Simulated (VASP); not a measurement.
# Au (Gold): structure and properties in VASP, part 2 of 5

What structure and properties does PBEsol give Au (Gold), and how near are they to the measured ones? Left out of this account: 1 further run (phonons: it ended without a result to show). The start is a cell from a database of measured crystal structures.

VASP 6.6.1, plane waves and PAW; the level of theory is named at each step.

Still holding for the runs below: This run has no spin polarisation. Its electron count is odd, so without a moment it is a metal by construction. The k-mesh is coarse for a metal.

So far. Step 2 (Relaxing cell and atoms (PBEsol)): It ends with forces that vanish by symmetry and a pressure of -0.03 GPa. The volume lies +0.7 % from that of the database's start.

The database entry behind the starting cell differs from later determinations by our own check (about 0.15 % short), so it need not match the best structure at ambient conditions.

## 3. Density, ELF and potential (PBEsol)

Level of this step: PBEsol; plane waves and PAW (Au) (VASP).

A single point on the relaxed cell gives a clean self-consistent state, with density, ELF and potential written out.

File INCAR:

```
SYSTEM = Au
PREC = Accurate
ENCUT = 400
EDIFF = 1E-06
NELM = 100
ISMEAR = 1
SIGMA = 0.2
LREAL = .FALSE.
ALGO = Normal
GGA = PS
NBANDS = 11
LASPH = .TRUE.
LORBIT = 11
LWAVE = .FALSE.
LCHARG = .TRUE.
ISIF = 2
LELF = .TRUE.
LVHAR = .TRUE.
```

File POSCAR:

```
Au
1.0
    0.0000000000      2.0404236080      2.0404236080
    2.0404236080      0.0000000000      2.0404236080
    2.0404236080      2.0404236080      0.0000000000
Au
1
Direct
    0.0000000000      0.0000000000      0.0000000000
```

File KPOINTS:

```
Automatic mesh
0
Gamma
9 9 9
0 0 0
```

The projector-augmented-wave data sets are Au (PBE family, release 64).

Launch:

```bash
> mpirun -np 2 vasp_std
```

What it wrote:

```text
[banner, memory and clock lines left out]
running    2 mpi-ranks, on    1 nodes
 distrk:  each k-point on    2 cores,    1 groups
 distr:  one band on    1 cores,    2 groups

 POSCAR found type information on POSCAR Au
 POSCAR found :  1 types and       1 ions
 [... a notice as in an earlier step ...]

 LDA part: xc-table for (Slater+PW92), standard interpolation
|                                                                             |
|           W    W    AA    RRRRR   N    N  II  N    N   GGGG   !!!           |
|           W    W   A  A   R    R  NN   N  II  NN   N  G    G  !!!           |
|           W    W  A    A  R    R  N N  N  II  N N  N  G       !!!           |
|           W WW W  AAAAAA  RRRRR   N  N N  II  N  N N  G  GGG   !            |
|           WW  WW  A    A  R   R   N   NN  II  N   NN  G    G                |
|           W    W  A    A  R    R  N    N  II  N    N   GGGG   !!!           |
|                                                                             |
|     The number of bands has been changed from the values supplied in        |
|     The orbitals not found in the WAVECAR file will be initialized with     |
|     random numbers, which is usually adequate. For correlated               |
|     calculations, however, you should redo the groundstate calculation.     |
|     I found NBANDS = 11. Now, NBANDS = 12.                                  |
|                                                                             |

 POSCAR, INCAR and KPOINTS ok, starting setup
 FFT: planning ... GRIDC
 FFT: planning ... GRID_SOFT
 FFT: planning ... GRID
 WAVECAR not read
 entering main loop
       N       E                     dE             d eps       ncg     rms          rms(c)
DAV:   1     0.356344749754E+02    0.35634E+02   -0.47558E+03   968   0.655E+02
DAV:   2    -0.383391779127E+01   -0.39468E+02   -0.37276E+02  1012   0.156E+02
DAV:   3    -0.428236770873E+01   -0.44845E+00   -0.44822E+00   992   0.154E+01
DAV:   4    -0.428377970783E+01   -0.14120E-02   -0.14119E-02  1028   0.104E+00
DAV:   5    -0.428378960441E+01   -0.98966E-05   -0.98963E-05  1000   0.809E-02    0.962E+00
DAV:   6    -0.397285376269E+01    0.31094E+00   -0.85004E-01   924   0.734E+00    0.597E+00
DAV:   7    -0.395131974420E+01    0.21534E-01   -0.66137E-02   988   0.204E+00    0.289E+00
DAV:   8    -0.394835391571E+01    0.29658E-02   -0.10784E-03   968   0.290E-01    0.253E-01
DAV:   9    -0.394834439606E+01    0.95196E-05   -0.47415E-05   960   0.524E-02    0.277E-02
DAV:  10    -0.394834606111E+01   -0.16650E-05   -0.16236E-06  1028   0.108E-02    0.959E-04
DAV:  11    -0.394834611704E+01   -0.55932E-07   -0.53938E-08   516   0.176E-03
   1 F= -.39483461E+01 E0= -.39486916E+01  d E =0.103634E-02
```

Run time: 2.2 s. Hardware: 2 MPI ranks of Intel Xeon 6975P-C (Granite Rapids), shared host; peak memory 0.21 GiB.

OUTCAR, selected parts (step 3):

```text
  LATTYP: Found a face centered cubic cell.
 ALAT       =     4.0808472160

The static configuration has the point symmetry O_h .

 Found     35 irreducible k-points:

   k-points           NKPTS =     35   k-points in BZ     NKDIM =     35   number of bands    NBANDS=     12

   ENCUT  =  400.0 eV  29.40 Ry    5.42 a.u.   4.71  4.71  4.71*2*pi/ulx,y,z

   NELECT =      11.0000    total number of electrons

 E-fermi :   9.2307

 k-point     1 :       0.0000    0.0000    0.0000
  band No.  band energies     occupation
    ...
      2       4.6411      2.00000
      3       4.6411      2.00000
      4       4.6411      2.00000
      5       6.1785      2.00000
      6       6.1785      2.00000
      7      23.8270      0.00000
      8      27.8360      0.00000
      9      27.8360      0.00000
     10      27.8360      0.00000
     11      32.7118      0.00000
    ...

 k-point     2 :       0.1111    0.0000    0.0000
  band No.  band energies     occupation
    ...
      2       4.5122      2.00000
      3       4.7777      2.00000
      4       4.7777      2.00000
      5       6.1251      2.00000
      6       6.1251      2.00000
      7      24.2543      0.00000
      8      25.6382      0.00000
      9      28.3340      0.00000
     10      28.3340      0.00000
     11      33.1205      0.00000
    ...

  Total        0.0011759      0.0011759      0.0011759      0.0000000     -0.0000000      0.0000000
  in kB        0.1108892      0.1108892      0.1108892      0.0000000     -0.0000000      0.0000000
  external PRESSURE =       0.1108892 kB  Pullay stress =       0.0000000 kB

  energy-cutoff  :      400.00
  volume of cell :       16.99
      direct lattice vectors                 reciprocal lattice vectors
     0.000000000  2.040423608  2.040423608    -0.245047155  0.245047155  0.245047155
     2.040423608  0.000000000  2.040423608     0.245047155 -0.245047155  0.245047155
     2.040423608  2.040423608  0.000000000     0.245047155  0.245047155 -0.245047155

 POSITION                                       TOTAL-FORCE (eV/Angst)
 -----------------------------------------------------------------------------------
      0.00000      0.00000      0.00000         0.000000      0.000000     -0.000000
 -----------------------------------------------------------------------------------
    total drift:                                0.000000     -0.000000      0.000000

  FREE ENERGIE OF THE ION-ELECTRON SYSTEM (eV)
  ---------------------------------------------------
  free  energy   TOTEN  =        -3.9483461170 eV

  energy  without entropy=       -3.9493824601  energy(sigma->0) =       -3.94869156

[... 6 parts as in an earlier step ...]

[... 4 further parts left out ...]
```

Numbers from this step:

```
SCF cycles   : 11
bands        : 12
Fermi energy : 9.231 eV
pressure     : 0.01109 GPa
```

Valence electrons inside each PAW sphere by angular momentum. Sphere charges, by row:

```csv
atom,s (e),p (e),d (e),tot (e)
Au1,0.537,0.359,8.753,9.649
```

ELF in the ac plane of the conventional cell at fractional y = 0.000, with atoms of Au within 0.2 Å of it. It is the smooth field of the valence electrons, not physical close to the nuclei.

Ten even steps from '0' (0.01) to '9' (0.33), each cell a mean:
```
00697433459830
24996544558963
89976677767898
98767999987789
55579965798655
34589400279754
33598203059743
34598300069743
45589632499654
77678988997667
99877899876799
57986555557996
02797543458940
30597433359820
```
Columns run along a (4.1 Å), rows up along c (4.1 Å), edges of the conventional cell, whose origin can differ from the input's. Atoms in or near the plane, at fractional coordinates: Au at (0.00, 0.00), Au at (0.50, 0.50).

Valence density in the ac plane of the conventional cell at fractional y = 0.000, with atoms of Au within 0.2 Å of it. It is the smooth field of the valence electrons, not physical close to the nuclei.

Values in e/Å³, 14 rows by 14 columns, each cell a mean:
```
4.1 3.2 1.9 0.8 0.3 0.2 0.1 0.1 0.1 0.2 0.5 1.3 2.5 3.7
2.7 2.2 1.3 0.6 0.3 0.2 0.2 0.2 0.2 0.2 0.4 0.9 1.7 2.5
1.4 1.1 0.7 0.4 0.3 0.3 0.3 0.3 0.3 0.3 0.3 0.5 0.9 1.3
0.5 0.4 0.3 0.3 0.4 0.6 0.8 0.9 0.7 0.5 0.3 0.3 0.4 0.5
0.2 0.2 0.2 0.3 0.7 1.3 1.9 2.1 1.7 1.0 0.5 0.3 0.2 0.2
0.1 0.1 0.2 0.4 1.1 2.2 3.2 3.5 2.8 1.7 0.7 0.3 0.2 0.1
0.1 0.1 0.2 0.5 1.4 2.7 4.1 4.6 3.5 2.1 0.9 0.3 0.2 0.1
0.1 0.1 0.2 0.5 1.3 2.5 3.7 4.1 3.2 1.9 0.8 0.3 0.2 0.1
0.2 0.2 0.2 0.4 0.9 1.7 2.5 2.7 2.2 1.3 0.6 0.3 0.2 0.2
0.3 0.3 0.3 0.3 0.5 0.9 1.3 1.4 1.1 0.7 0.4 0.3 0.3 0.3
0.9 0.7 0.5 0.3 0.3 0.4 0.5 0.5 0.4 0.3 0.3 0.4 0.6 0.8
2.1 1.7 1.0 0.5 0.3 0.2 0.2 0.2 0.2 0.2 0.3 0.7 1.3 1.9
3.5 2.8 1.7 0.7 0.3 0.2 0.1 0.1 0.1 0.2 0.4 1.1 2.2 3.2
4.6 3.5 2.1 0.9 0.3 0.2 0.1 0.1 0.1 0.2 0.5 1.4 2.7 4.1
```
Columns run along a (4.1 Å), rows up along c (4.1 Å), edges of the conventional cell, whose origin can differ from the input's. Atoms in or near the plane, at fractional coordinates: Au at (0.00, 0.00), Au at (0.50, 0.50).

Electrostatic potential energy in the ac plane of the conventional cell at fractional y = 0.000, with atoms of Au within 0.2 Å of it. With pseudopotentials it is smooth inside the atoms' cores, unlike the true potential.

Ten even steps from '_' (-66 eV) to '@' (3 eV), each cell a mean:
```
____--##@@@@@@@@@@@@%%++::__
..::++%%@@@@@@@@@@@@@@##==::
++**##@@@@@@@@@@@@@@@@%%##++
%%%%@@@@@@%%##**##%%@@@@@@%%
@@@@@@@@##++----==**%%@@@@@@
@@@@@@%%**::____..==##@@@@@@
@@@@@@%%++..______--**@@@@@@
@@@@@@%%++::______--##@@@@@@
@@@@@@@@##==::..::++%%@@@@@@
@@@@@@@@%%##++++**##@@@@@@@@
**##%%@@@@@@%%%%%%@@@@@@%%##
--==**%%@@@@@@@@@@@@@@##++--
__..==##@@@@@@@@@@@@%%**::__
____--**@@@@@@@@@@@@%%++..__
```
Columns run along a (4.1 Å; values clipped at the 3rd and 97th percentile), rows up along c (4.1 Å), edges of the conventional cell, whose origin can differ from the input's. Atoms in or near the plane, at fractional coordinates: Au at (0.00, 0.00), Au at (0.50, 0.50).

In this run the pressure is 0.01 GPa, small enough to go on.

## 4. Band structure (PBEsol)

Levels along the symmetry lines show where the bands peak and cross; KPOINTS_OPT computes them in the converged potential.

File INCAR:

```
SYSTEM = Au
PREC = Accurate
ENCUT = 400
EDIFF = 1E-06
NELM = 100
ISMEAR = 1
SIGMA = 0.2
LREAL = .FALSE.
ALGO = Normal
GGA = PS
NBANDS = 16
LASPH = .TRUE.
LORBIT = 11
LWAVE = .FALSE.
LCHARG = .FALSE.
KPAR = 2
```

POSCAR is that of step 3.

KPOINTS is that of step 3.

File KPOINTS_OPT:

```
Line mode
16
Line-mode
Reciprocal
  0.00000000   0.00000000   0.00000000 GAMMA
  0.50000000   0.00000000   0.50000000 X

  0.50000000   0.00000000   0.50000000 X
  0.50000000   0.25000000   0.75000000 W

  0.50000000   0.25000000   0.75000000 W
  0.37500000   0.37500000   0.75000000 K

  0.37500000   0.37500000   0.75000000 K
  0.00000000   0.00000000   0.00000000 GAMMA

  0.00000000   0.00000000   0.00000000 GAMMA
  0.50000000   0.50000000   0.50000000 L

  0.50000000   0.50000000   0.50000000 L
  0.62500000   0.25000000   0.62500000 U

  0.62500000   0.25000000   0.62500000 U
  0.50000000   0.25000000   0.75000000 W

  0.50000000   0.25000000   0.75000000 W
  0.50000000   0.50000000   0.50000000 L

  0.50000000   0.50000000   0.50000000 L
  0.37500000   0.37500000   0.75000000 K

  0.62500000   0.25000000   0.62500000 U
  0.50000000   0.00000000   0.50000000 X
```

Launch:

```bash
> mpirun -np 2 vasp_std
```

What it wrote:

```text
[banner, memory and clock lines left out]
running    2 mpi-ranks, on    1 nodes
 distrk:  each k-point on    1 cores,    2 groups
 distr:  one band on    1 cores,    1 groups

 POSCAR found type information on POSCAR Au
 POSCAR found :  1 types and       1 ions
 [... a notice as in an earlier step ...]

 LDA part: xc-table for (Slater+PW92), standard interpolation
 POSCAR, INCAR and KPOINTS ok, starting setup
 FFT: planning ... GRIDC
 FFT: planning ... GRID_SOFT
 FFT: planning ... GRID
 WAVECAR not read
 entering main loop
       N       E                     dE             d eps       ncg     rms          rms(c)
DAV:   1     0.440727880428E+02    0.44073E+02   -0.43891E+03  1168   0.480E+02
DAV:   2    -0.358112498509E+01   -0.47654E+02   -0.44678E+02  1496   0.144E+02
DAV:   3    -0.428150147797E+01   -0.70038E+00   -0.70011E+00  1400   0.162E+01
DAV:   4    -0.428377490819E+01   -0.22734E-02   -0.22734E-02  1488   0.104E+00
DAV:   5    -0.428378957663E+01   -0.14668E-04   -0.14668E-04  1368   0.758E-02    0.962E+00
DAV:   6    -0.397284192197E+01    0.31095E+00   -0.72791E-01  1488   0.551E+00    0.595E+00
DAV:   7    -0.395131297183E+01    0.21529E-01   -0.58222E-02  1592   0.157E+00    0.289E+00
DAV:   8    -0.394835692887E+01    0.29560E-02   -0.10484E-03  1264   0.223E-01    0.275E-01
DAV:   9    -0.394834498879E+01    0.11940E-04   -0.46503E-05  1520   0.407E-02    0.401E-02
DAV:  10    -0.394834601847E+01   -0.10297E-05   -0.19591E-06  1368   0.873E-03    0.112E-03
DAV:  11    -0.394834610906E+01   -0.90596E-07   -0.52092E-08   776   0.133E-03
   1 F= -.39483461E+01 E0= -.39486915E+01  d E =0.103620E-02
 Start KPOINTS_OPT (optional k-point list driver)
k-point batch [1-35\160]
       N       E                     dE             ncg
DAV:   1     0.360196114109E+04   -0.92989E+04     1144
DAV:   2     0.193933688659E+04   -0.16626E+04     1544
DAV:   3     0.191341331121E+04   -0.25924E+02     1432
DAV:   4     0.191330541591E+04   -0.10790E+00     1464
DAV:   5     0.191330455745E+04   -0.85847E-03     1400
DAV:   6     0.191330454958E+04   -0.78682E-05     1472
DAV:   7     0.191330454951E+04   -0.68944E-07     1144
[...]
k-point batch [141-160\160]
       N       E                     dE             ncg
DAV:   1     0.890222336942E+04   -0.74787E+04      648
DAV:   2     0.797487203766E+04   -0.92735E+03      888
DAV:   3     0.796161916204E+04   -0.13253E+02      904
DAV:   4     0.796156649366E+04   -0.52668E-01      880
DAV:   5     0.796156610285E+04   -0.39081E-03      888
DAV:   6     0.796156609942E+04   -0.34293E-05      856
DAV:   7     0.796156609939E+04   -0.28836E-07      720
```

Wall time 5.8 s (2 MPI ranks); peak memory 0.24 GiB; 10 s of CPU time.

From OUTCAR (step 4):

```text
The static configuration has the point symmetry O_h .

 Found     35 irreducible k-points:

   k-points           NKPTS =     35   k-points in BZ     NKDIM =     35   number of bands    NBANDS=     16

   NELECT =      11.0000    total number of electrons

 E-fermi :   9.2307

 k-point     4 :       0.3333    0.0000    0.0000
  band No.  band energies     occupation
    ...
      2       4.7953      2.00000
      3       4.7953      2.00000
      4       5.3328      2.00000
      5       6.7927      2.00000
      6       6.7927      2.00000
      7      17.1896      0.00000
      8      24.1633      0.00000
      9      28.1657      0.00000
     10      28.1657      0.00000
     11      32.4890      0.00000
    ...

 k-point     5 :       0.4444    0.0000    0.0000
  band No.  band energies     occupation
    ...
      2       4.6289      2.00000
      3       4.6289      2.00000
      4       7.3110      2.00000
      5       7.3110      2.00000
      6       7.6169      2.00000
      7      13.2705      0.00000
      8      23.3721      0.00000
      9      26.6594      0.00000
     10      26.6594      0.00000
     11      34.0642      0.00000
    ...

  Total        0.0012660      0.0012660      0.0012660     -0.0000000      0.0000000     -0.0000000
  in kB        0.1193841      0.1193841      0.1193841     -0.0000000      0.0000000     -0.0000000
  external PRESSURE =       0.1193841 kB  Pullay stress =       0.0000000 kB

 POSITION                                       TOTAL-FORCE (eV/Angst)
 -----------------------------------------------------------------------------------
      0.00000      0.00000      0.00000         0.000000     -0.000000      0.000000
 -----------------------------------------------------------------------------------
    total drift:                                0.000000     -0.000000      0.000000

  FREE ENERGIE OF THE ION-ELECTRON SYSTEM (eV)
  ---------------------------------------------------
  free  energy   TOTEN  =        -3.9483461091 eV

  energy  without entropy=       -3.9493823045  energy(sigma->0) =       -3.94869151

[... 12 parts as in an earlier step ...]

[... 1 further part left out ...]
```

Spin-orbit coupling is off here; with elements this heavy it splits and shifts levels by tenths of an eV or more.

Numbers from this step:

```
bands    : 16
pressure : 0.01194 GPa
```

The electronic bands at the labelled points (eV, zero at the Fermi level; # counts the bands kept):

```csv
point,#2,#3,#4,#5,#6,#7,#8
Γ,-4.59,-4.59,-4.59,-3.05,-3.05,14.60,18.61
0.53 of the way,-5.83,-3.85,-3.19,-3.19,-2.43,14.38,14.38
X,-6.67,-1.88,-1.52,-1.52,1.05,5.87,10.06
0.53 of the way,-6.21,-3.33,-2.51,-1.52,3.41,5.22,8.88
W,-5.07,-5.07,-3.21,-1.51,4.80,6.37,6.37
0.47 of the way,-5.64,-4.30,-3.00,-1.68,4.31,5.22,7.41
K,-5.76,-3.74,-2.77,-1.97,3.92,4.74,7.52
0.53 of the way,-5.19,-4.36,-3.77,-3.65,-1.98,11.77,13.71
Γ,-4.59,-4.59,-4.59,-3.05,-3.05,14.60,18.61
0.53 of the way,-4.65,-4.32,-4.32,-2.81,-2.81,10.60,15.56
L,-4.63,-4.63,-1.84,-1.84,-0.94,3.17,14.03
0.53 of the way,-5.13,-3.99,-3.89,-1.97,2.32,3.17,12.09
U,-5.76,-3.74,-2.77,-1.97,3.92,4.74,7.52
0.47 of the way,-5.67,-4.19,-2.95,-1.73,4.23,5.11,7.45
W,-5.07,-5.07,-3.21,-1.51,4.80,6.37,6.37
0.47 of the way,-5.34,-4.29,-3.65,-1.99,3.01,3.18,11.79
L,-4.63,-4.63,-1.84,-1.84,-0.94,3.17,14.03
0.53 of the way,-5.13,-3.99,-3.89,-1.97,2.32,3.17,12.09
K,-5.76,-3.74,-2.77,-1.97,3.92,4.74,7.52
jump to U,-5.76,-3.74,-2.77,-1.97,3.92,4.74,7.52
0.53 of the way,-6.48,-2.38,-2.13,-1.62,2.23,5.49,9.02
X,-6.67,-1.88,-1.52,-1.52,1.05,5.87,10.06
```

The electronic bands as a text plot (rows in eV, shown from -8.0 to 6.4 only):

```
    6.1 |        *    *  *                        *             *
    5.5 |         ** * *                *        * *           *
    4.9 |           *** *                     *** *          **
    4.3 |           *  **                       **  *       *
    3.7 |                                *   ***   **        **
    3.1 |                *                ****       ********
    2.5 |          *      *                          *     *   *
    1.9 |                                   *
    1.3 |        **                                   *         *
    0.7 |                  *               *              *
    0.1 |       *           *                          * *
   -0.5 |                                 *
   -1.1 |                                *              *
   -1.7 |       *********    *           ****  *************  ***
   -2.3 |    ***   *     **   *        **    **             ****
   -2.9 |******    ******* **  ********    *  **** *   * *   *
   -3.5 | *** *           *******           ** *  * * *   * * *
   -4.1 | ****      *  ***    ***   ****    *** *    **   ****
   -4.7 |***         **   ****  ************     * ** *****
   -5.3 |   *        **  ** ****            ***  *****     **
   -5.9 |    **     *********                  ******       ***
   -6.5 |      ******   *                   ****     **    * ****
   -7.1 |    ******          *          ****           ****    **
   -7.7 |                     *       **
         Γ       X    W  K        Γ      L     U  W     L   K|U X
```

There is no gap at this level.

(Continued in part 3 of 5.)

[Lines on the potential files, build, host, timing and source positions are cut from VASP's logs without a mark.]

[Logs are printed without paths, hosts, clocks, repeated set-up lines and the standing remarks that a program may print on its own settings, such as how far it seeks lower states.]

[Hosts, paths, dates, database ids (printed as entryN), source tags and the programs' standing remarks are cut or masked in the printed files.]

[A measured line is paired with the nearest computed mode of its activity, which favours agreement.]

[In band tables of VASP the shares of atoms and orbitals are scaled to a sum of 1 inside the atoms' spheres.]
